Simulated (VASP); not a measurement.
Level of theory: revPBE GGA, VASP's PBE PAW potentials (set 64) (plane waves; VASP).

VASP ran on this input.

**INCAR**
```
SYSTEM = NaCl
PREC = Accurate; ENCUT = 520; LREAL = .False.
LASPH = .True.
EDIFF = 1E-6; NELM = 100; ALGO = Normal
ISMEAR = 0; SIGMA = 0.05
GGA = RE
IBRION = 2; NSW = 60; ISIF = 3
EDIFFG = -0.01
LWAVE = .False.; LCHARG = .False.
```

KPOINTS:
```
Automatic mesh
0
Gamma
7 7 7
0 0 0
```

**POSCAR**
```
NaCl
1.0
  0.0000000000   2.8200000000   2.8200000000
  2.8200000000   0.0000000000   2.8200000000
  2.8200000000   2.8200000000   0.0000000000
Na Cl
1 1
Cart
  0.0000000000   0.0000000000   0.0000000000
  2.8200000000   2.8200000000   2.8200000000
```

POTCAR, in this order: Na_pv Cl (PBE.64 set). Program: vasp_std.

The resulting files:

**OUTCAR**
```
 ion  position               nearest neighbor table
   1  0.000  0.000  0.000-
   2  0.500  0.500  0.500-
  LATTYP: Found a face centered cubic cell.
 ALAT       =     5.6400000000
 Subroutine PRICEL returns:
 Original cell was already a primitive cell.
 Subroutine GETGRP returns: Found 48 space group operations
The static configuration has the point symmetry O_h .
The dynamic configuration has the point symmetry O_h .
 Subroutine INISYM returns: Found 48 space group operations
 Subroutine IBZKPT returns following result:
 Found     20 irreducible k-points:

 Following reciprocal coordinates:
            Coordinates               Weight
  0.000000  0.000000  0.000000      1.000000
  0.142857  0.000000  0.000000      8.000000
  0.285714  0.000000  0.000000      8.000000
  0.428571  0.000000  0.000000      8.000000
  0.142857  0.142857  0.000000      6.000000
  0.285714  0.142857  0.000000     24.000000
  0.428571  0.142857  0.000000     24.000000
 -0.428571  0.142857  0.000000     24.000000
 -0.285714  0.142857  0.000000     24.000000
 -0.142857  0.142857  0.000000     12.000000
  0.285714  0.285714  0.000000      6.000000
  0.428571  0.285714  0.000000     24.000000
 -0.428571  0.285714  0.000000     24.000000
 -0.285714  0.285714  0.000000     12.000000
  0.428571  0.428571  0.000000      6.000000
 -0.428571  0.428571  0.000000     12.000000
  0.428571  0.285714  0.142857     24.000000
 -0.428571  0.285714  0.142857     48.000000
 -0.428571  0.428571  0.142857     24.000000
 -0.285714  0.428571  0.142857     24.000000
   k-points           NKPTS =     20   k-points in BZ     NKDIM =     20   number of bands    NBANDS=     11
   number of dos      NEDOS =    301   number of ions     NIONS =      2
   total plane-waves  NPLWV =  27000
   dimension x,y,z NGX =    30 NGY =   30 NGZ =   30
   dimension x,y,z NGXF=    60 NGYF=   60 NGZF=   60
   ions per type =               1   1
   PREC   = accura    normal or accurate (medium, high low for compatibility)
   ISTART =      0    job   : 0-new  1-cont  2-samecut
   ICHARG =      2    charge: 1-file 2-atom 10-const
   ISPIN  =      1    spin polarized calculation?
   LNONCOLLINEAR =      F non collinear calculations
   LSORBIT =      F    spin-orbit coupling
   INIWAV =      1    electr: 0-lowe 1-rand  2-diag
   ENCUT  =  520.0 eV  38.22 Ry    6.18 a.u.   7.42  7.42  7.42*2*pi/ulx,y,z
   NELM   =    100;   NELMIN=  2; NELMDL= -5     # of ELM steps
   EDIFF  = 0.1E-05   stopping-criterion for ELM
   LREAL  =      F    real-space projection
   NLSPLINE    = F    spline interpolate recip. space projectors
   LMAXMIX     =    2 max onsite mixed and CHGCAR
   VOSKOWN=      0    Vosko Wilk Nusair interpolation
   EDIFFG = -.1E-01   stopping-criterion for IOM
   NSW    =     60    number of steps for IOM
   NBLOCK =      1;   KBLOCK =     60    inner block; outer block
   IBRION =      2    ionic relax: 0-MD 1-quasi-New 2-CG
   NFREE  =      1    steps in history (QN), initial steepest desc. (CG)
   ISIF   =      3    stress and relaxation
   ISYM   =      2    0-nonsym 1-usesym 2-fastsym
   TEIN   =    0.0    initial temperature
   TEBEG  =    0.0;   TEEND  =   0.0 temperature during run
   SMASS  =  -3.00    Nose mass-parameter (am)
   PSTRESS=    0.0 pullay stress
   NELECT =      14.0000    total number of electrons
   EFERMI =   0.00;   METHOD = LEGACY
   ISMEAR =     0;   SIGMA  =   0.05  broadening in eV -4-tet -1-fermi 0-gaus
   IALGO  =     38    algorithm
   LDIAG  =      T    sub-space diagonalisation (order eigenvalues)
   IMIX   =      4    mixing-type and parameters
     AMIX     =   0.40;   BMIX     =  1.00
     AMIX_MAG =   1.60;   BMIX_MAG =  1.00
...
```

File OSZICAR:
```
       N       E                     dE             d eps       ncg     rms          rms(c)
DAV:   1     0.983952446465E+02    0.98395E+02   -0.73249E+03   440   0.128E+03
DAV:   2     0.246279517483E+01   -0.95932E+02   -0.89982E+02   490   0.285E+02
DAV:   3    -0.641332150759E+01   -0.88761E+01   -0.88199E+01   539   0.858E+01
DAV:   4    -0.660835331183E+01   -0.19503E+00   -0.19486E+00   497   0.138E+01
DAV:   5    -0.661292296232E+01   -0.45697E-02   -0.45693E-02   605   0.212E+00    0.239E+00
DAV:   6    -0.641940952654E+01    0.19351E+00   -0.39645E-01   500   0.401E+00    0.187E+00
DAV:   7    -0.641435866306E+01    0.50509E-02   -0.11163E-01   509   0.229E+00    0.121E+00
DAV:   8    -0.642602529351E+01   -0.11667E-01   -0.17561E-02   455   0.135E+00    0.239E-01
DAV:   9    -0.642603789993E+01   -0.12606E-04   -0.27773E-04   547   0.170E-01    0.134E-01
DAV:  10    -0.642641267910E+01   -0.37478E-03   -0.76317E-04   455   0.254E-01    0.718E-02
DAV:  11    -0.642640291342E+01    0.97657E-05   -0.26600E-05   525   0.586E-02    0.877E-03
DAV:  12    -0.642640547847E+01   -0.25650E-05   -0.37909E-06   461   0.228E-02    0.127E-03
DAV:  13    -0.642640631926E+01   -0.84079E-06   -0.91346E-07   485   0.860E-03
   1 F= -.64264063E+01 E0= -.64264063E+01  d E =-.642641E+01
       N       E                     dE             d eps       ncg     rms          rms(c)
DAV:   1    -0.663651605887E+01   -0.21011E+00   -0.44526E+00   494   0.333E+01    0.283E+00
DAV:   2    -0.648035791883E+01    0.15616E+00   -0.26072E-01   494   0.542E+00    0.115E+00
DAV:   3    -0.645185413213E+01    0.28504E-01   -0.66525E-02   500   0.293E+00    0.546E-01
DAV:   4    -0.644904767063E+01    0.28065E-02   -0.16354E-03   539   0.511E-01    0.531E-02
DAV:   5    -0.644898888010E+01    0.58791E-04   -0.15678E-04   464   0.116E-01    0.280E-02
DAV:   6    -0.644898621633E+01    0.26638E-05   -0.14605E-05   485   0.620E-02    0.139E-02
DAV:   7    -0.644898631203E+01   -0.95700E-07   -0.39129E-06   446   0.223E-02
   2 F= -.64489863E+01 E0= -.64489863E+01  d E =-.225800E-01
       N       E                     dE             d eps       ncg     rms          rms(c)
DAV:   1    -0.665415830927E+01   -0.20517E+00   -0.46674E+00   494   0.337E+01    0.289E+00
DAV:   2    -0.648832793709E+01    0.16583E+00   -0.28286E-01   497   0.552E+00    0.117E+00
DAV:   3    -0.645900994593E+01    0.29318E-01   -0.68005E-02   497   0.293E+00    0.553E-01
DAV:   4    -0.645603930657E+01    0.29706E-02   -0.16876E-03   523   0.530E-01    0.537E-02
DAV:   5    -0.645598096803E+01    0.58339E-04   -0.15575E-04   470   0.123E-01    0.280E-02
DAV:   6    -0.645597843167E+01    0.25364E-05   -0.16126E-05   470   0.636E-02    0.135E-02
DAV:   7    -0.645597874862E+01   -0.31695E-06   -0.41061E-06   446   0.217E-02
   3 F= -.64559787E+01 E0= -.64559787E+01  d E =-.295724E-01
```

File OUTCAR:
```
------------------------ aborting loop because EDIFF is reached ----------------------------------------
  FORCE on cell =-STRESS in cart. coord.  units (eV):
  Direction    XX          YY          ZZ          XY          YZ          ZX
  --------------------------------------------------------------------------------------
  Total        0.0162881      0.0162881      0.0162881      0.0000000      0.0000000      0.0000000
  in kB        0.5290267      0.5290267      0.5290267      0.0000000      0.0000000      0.0000000
  external PRESSURE =       0.5290267 kB  Pullay stress =       0.0000000 kB
  volume of cell :       49.33
      direct lattice vectors                 reciprocal lattice vectors
     0.000000000  2.910881155  2.910881155    -0.171769294  0.171769294  0.171769294
     2.910881155 -0.000000000  2.910881155     0.171769294 -0.171769294  0.171769294
     2.910881155  2.910881155  0.000000000     0.171769294  0.171769294 -0.171769294
  FREE ENERGIE OF THE ION-ELECTRON SYSTEM (eV)
  ---------------------------------------------------
  free  energy   TOTEN  =        -6.4559787486 eV

  energy  without entropy=       -6.4559787486  energy(sigma->0) =       -6.45597875

 reached required accuracy - stopping structural energy minimisation
```
(Selected blocks of OUTCAR.)

File CONTCAR:
```
NaCl
   1.00000000000000
     0.0000000000000000    2.9108811549524725    2.9108811549524725
     2.9108811549524725   -0.0000000000000000    2.9108811549524725
     2.9108811549524725    2.9108811549524725    0.0000000000000000
  Na              Cl
     1     1
Direct
     0.0000000000000000    0.0000000000000000    0.0000000000000000
     0.5000000000000000    0.5000000000000000    0.5000000000000000
```

Energy and stress use the plane-wave basis of the starting cell.

The compound is NaCl in the rock salt structure. This run relaxes it. Symmetry was kept, so distortions that lower it aren't found.
